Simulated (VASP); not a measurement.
These are LDA (Ceperley-Alder, Perdew-Zunger), VASP's LDA PAW potentials (set 64) (plane waves; VASP 6.6.1) values and carry that method's errors.

A VASP calculation is set up with these files.

KPOINTS:
```
Automatic
0
gamma
 3 3 3
```

POSCAR:
```
Tc3Ni
1
    5.4167760000     0.0000000000     0.0000000000
   -2.7083880000     4.6910650000     0.0000000000
    0.0000000000     0.0000000000     4.3720020000
Ni Tc
2 6
Direct
  0.6666670000   0.3333330000   0.2500000000
  0.3333330000   0.6666670000   0.7500000000
  0.8340800000   0.6681600000   0.7500000000
  0.1659200000   0.3318400000   0.2500000000
  0.1659200000   0.8340800000   0.2500000000
  0.8340800000   0.1659200000   0.7500000000
  0.3318400000   0.1659200000   0.7500000000
  0.6681600000   0.8340800000   0.2500000000
```

**INCAR**
```
SYSTEM  =  Tc3Ni
PREC  =  Accurate; ENCUT  =  300; LREAL  =  .FALSE.
LASPH  =  .TRUE.
EDIFF  =  1E-6; NELM  =  100; ALGO  =  Normal
LMAXMIX  =  4
ISMEAR  =  0; SIGMA  =  0.2
ISIF  =  2
LWAVE  =  .FALSE.; LCHARG  =  .FALSE.
```

POTCAR, in this order: Ni Tc_pv (LDA.64 set). Program: vasp_std.

Output of the run:

**OUTCAR**
```
 ion  position               nearest neighbor table
   1  0.667  0.333  0.250-   6 2.69   6 2.69   3 2.69   3 2.69   7 2.69   7 2.69   8 2.71   4 2.71
                             5 2.71   5 2.71   8 2.71   4 2.71
   2  0.333  0.667  0.750-   5 2.69   5 2.69   4 2.69   4 2.69   8 2.69   8 2.69   7 2.71   3 2.71
                             6 2.71   6 2.71   7 2.71   3 2.71
   3  0.834  0.668  0.750-   5 2.68   8 2.68   5 2.68   8 2.68   1 2.69   1 2.69   6 2.70   7 2.70
                             2 2.71   2 2.71   6 2.72   7 2.72
   4  0.166  0.332  0.250-   6 2.68   7 2.68   6 2.68   7 2.68   2 2.69   2 2.69   8 2.70   5 2.70
                             1 2.71   1 2.71   5 2.72   8 2.72
   5  0.166  0.834  0.250-   7 2.68   7 2.68   3 2.68   3 2.68   2 2.69   2 2.69   4 2.70   8 2.70
                             1 2.71   1 2.71   4 2.72   8 2.72
   6  0.834  0.166  0.750-   8 2.68   8 2.68   4 2.68   4 2.68   1 2.69   1 2.69   3 2.70   7 2.70
                             2 2.71   2 2.71   3 2.72   7 2.72
   7  0.332  0.166  0.750-   5 2.68   5 2.68   4 2.68   4 2.68   1 2.69   1 2.69   3 2.70   6 2.70
                             2 2.71   2 2.71   3 2.72   6 2.72
   8  0.668  0.834  0.250-   6 2.68   6 2.68   3 2.68   3 2.68   2 2.69   2 2.69   4 2.70   5 2.70
                             1 2.71   1 2.71   4 2.72   5 2.72
  LATTYP: Found a hexagonal cell.
 ALAT       =     5.4167760000
 C/A-ratio  =     0.8071225393
 Subroutine PRICEL returns:
 Original cell was already a primitive cell.
 Subroutine GETGRP returns: Found 24 space group operations
The static configuration has the point symmetry D_3d.
 The point group associated with its full space group is D_6h.
The dynamic configuration has the point symmetry D_3d.
 Subroutine INISYM returns: Found 24 space group operations
 Subroutine IBZKPT returns following result:
 Found      6 irreducible k-points:

 Following reciprocal coordinates:
            Coordinates               Weight
  0.000000  0.000000  0.000000      1.000000
  0.333333  0.000000  0.000000      6.000000
  0.333333  0.333333  0.000000      2.000000
  0.000000  0.000000  0.333333      2.000000
  0.333333  0.000000  0.333333     12.000000
  0.333333  0.333333  0.333333      4.000000
   k-points           NKPTS =      6   k-points in BZ     NKDIM =      6   number of bands    NBANDS=     58
   number of dos      NEDOS =    301   number of ions     NIONS =      8
...
```

OSZICAR:
```
       N       E                     dE             d eps       ncg     rms          rms(c)
DAV:   1     0.109514506693E+04    0.10951E+04   -0.39835E+04   768   0.130E+03
DAV:   2    -0.500789530810E+01   -0.11002E+04   -0.10690E+04   728   0.446E+02
DAV:   3    -0.873270318460E+02   -0.82319E+02   -0.75847E+02   820   0.139E+02
DAV:   4    -0.926625992650E+02   -0.53356E+01   -0.51480E+01   960   0.297E+01
DAV:   5    -0.928317154937E+02   -0.16912E+00   -0.16660E+00  1006   0.565E+00    0.398E+01
DAV:   6    -0.107168745839E+03   -0.14337E+02   -0.17560E+02   826   0.150E+02    0.490E+01
DAV:   7    -0.847044122387E+02    0.22464E+02   -0.72473E+01   886   0.572E+01    0.994E+00
DAV:   8    -0.867577742556E+02   -0.20534E+01   -0.16989E+01   988   0.474E+01    0.219E+01
DAV:   9    -0.842292016839E+02    0.25286E+01   -0.11604E+01   952   0.302E+01    0.389E+00
DAV:  10    -0.841706800207E+02    0.58522E-01   -0.50380E-01   984   0.473E+00    0.220E+00
DAV:  11    -0.841563531892E+02    0.14327E-01   -0.36800E-02   830   0.790E-01    0.186E+00
DAV:  12    -0.841342376900E+02    0.22115E-01   -0.14784E-02   992   0.148E+00    0.104E+00
DAV:  13    -0.841279348808E+02    0.63028E-02   -0.67617E-03   998   0.842E-01    0.550E-01
DAV:  14    -0.841264144707E+02    0.15204E-02   -0.13875E-03   992   0.353E-01    0.327E-01
DAV:  15    -0.841256214772E+02    0.79299E-03   -0.79506E-04   972   0.371E-01    0.114E-01
DAV:  16    -0.841255336078E+02    0.87869E-04   -0.22176E-04   902   0.130E-01    0.331E-02
DAV:  17    -0.841255267264E+02    0.68814E-05   -0.27615E-05   880   0.454E-02    0.539E-03
DAV:  18    -0.841255269231E+02   -0.19673E-06   -0.34176E-06   664   0.190E-02
   1 F= -.84125527E+02 E0= -.84074886E+02  d E =-.101281E+00
```

### OUTCAR
```
------------------------ aborting loop because EDIFF is reached ----------------------------------------
  FORCE on cell =-STRESS in cart. coord.  units (eV):
  Direction    XX          YY          ZZ          XY          YZ          ZX
  --------------------------------------------------------------------------------------
  Total      -16.1641155    -16.1641112    -18.0868243      0.0000000     -0.0000000      0.0000000
  in kB     -233.1148009   -233.1147391   -260.8436219      0.0000000     -0.0000000      0.0000000
  external PRESSURE =    -242.3577206 kB  Pullay stress =       0.0000000 kB
  volume of cell :      111.09
      direct lattice vectors                 reciprocal lattice vectors
     5.416776000  0.000000000  0.000000000     0.184611658  0.106585605  0.000000000
    -2.708388000  4.691065000  0.000000000     0.000000000  0.213171210  0.000000000
     0.000000000  0.000000000  4.372002000     0.000000000  0.000000000  0.228728166
 POSITION                                       TOTAL-FORCE (eV/Angst)
 -----------------------------------------------------------------------------------
      2.70839      1.56369      1.09300        -0.000000      0.000000      0.000000
     -0.00000      3.12738      3.27900         0.000000      0.000000      0.000000
      2.70839      3.13438      3.27900        -0.000000      0.504769      0.000000
      0.00000      1.55668      1.09300         0.000000     -0.504769      0.000000
     -1.36026      3.91272      1.09300        -0.437143      0.252385      0.000000
      4.06865      0.77834      3.27900         0.437143     -0.252385      0.000000
      1.34813      0.77834      3.27900        -0.437143     -0.252385      0.000000
      1.36026      3.91272      1.09300         0.437143      0.252385      0.000000
 -----------------------------------------------------------------------------------
    total drift:                                0.001203     -0.000695      0.002192
  FREE ENERGIE OF THE ION-ELECTRON SYSTEM (eV)
  ---------------------------------------------------
  free  energy   TOTEN  =       -84.1255269231 eV

  energy  without entropy=      -84.0242454665  energy(sigma->0) =      -84.07488619
```
(Selected blocks of OUTCAR.)

File OUTCAR:
```
 val. band max:       11.2671988387   @ k =   0.0000   0.0000   0.3333

 cond. band min:      11.7767139082   @ k =   0.3333   0.3333   0.0000


 Fermi energy:        11.7641683428

 k-point     1 :       0.0000    0.0000    0.0000
  band No.  band energies     occupation
      1     -28.0210      2.00000
      2     -27.8781      2.00000
      3     -27.7783      2.00000
      4     -27.6073      2.00000
      5     -27.6073      2.00000
      6     -27.5440      2.00000
      7     -27.5440      2.00000
      8     -27.5104      2.00000
      9     -27.5104      2.00000
     10     -27.2564      2.00000
     11     -27.0383      2.00000
     12     -27.0383      2.00000
     13     -26.9496      2.00000
     14     -26.9496      2.00000
     15     -26.9251      2.00000
     16     -26.9251      2.00000
     17     -26.9216      2.00000
     18     -26.8920      2.00000
     19       3.7320      2.00000
     20       5.8629      2.00000
     21       6.1229      2.00000
     22       6.2414      2.00000
     23       6.5265      2.00000
     24       6.5265      2.00000
     25       6.5894      2.00000
     26       7.1069      2.00000
     27       7.1069      2.00000
     28       7.2972      2.00000
     29       7.2972      2.00000
     30       9.2987      2.00000
     31       9.2987      2.00000
     32       9.4549      2.00000
     33       9.4574      2.00000
     34       9.5170      2.00000
     35       9.5170      2.00000
     36       9.7327      2.00000
     37       9.8300      2.00000
     38       9.9085      2.00000
     39       9.9085      2.00000
     40       9.9254      2.00000
     41       9.9254      2.00000
     42      10.0289      2.00000
     43      10.0289      2.00000
     44      10.1130      2.00000
     45      10.4345      2.00000
     46      10.4345      2.00000
     47      10.5570      2.00000
     48      10.5570      2.00000
     49      12.4790      0.00000
     50      12.6710      0.00000
     51      12.6711      0.00000
...
```

At this cut-off the stress carries a Pulay error, which pulls relaxed volumes low.

The structure comes from a computed database's Tc3Ni entry (P6_3/mmc); how it stands against other phases isn't given here. The cell was scaled from the database's and not relaxed at this level, so the large negative pressure is not that of an equilibrium cell. The k-mesh is coarse (spacing up to 0.48 per Å, 2π included), so the numbers may not be converged in it. The run gives a metal, with partly filled states at the Fermi energy: the space between the printed valence and conduction band edges comes from the few k-points and is no band gap. The run is one of a series of settings (KPOINTS 3×3×3 Γ-centred mesh against the base run), some of them coarse on purpose. The run is not spin-polarised, so no magnetic state was tried.
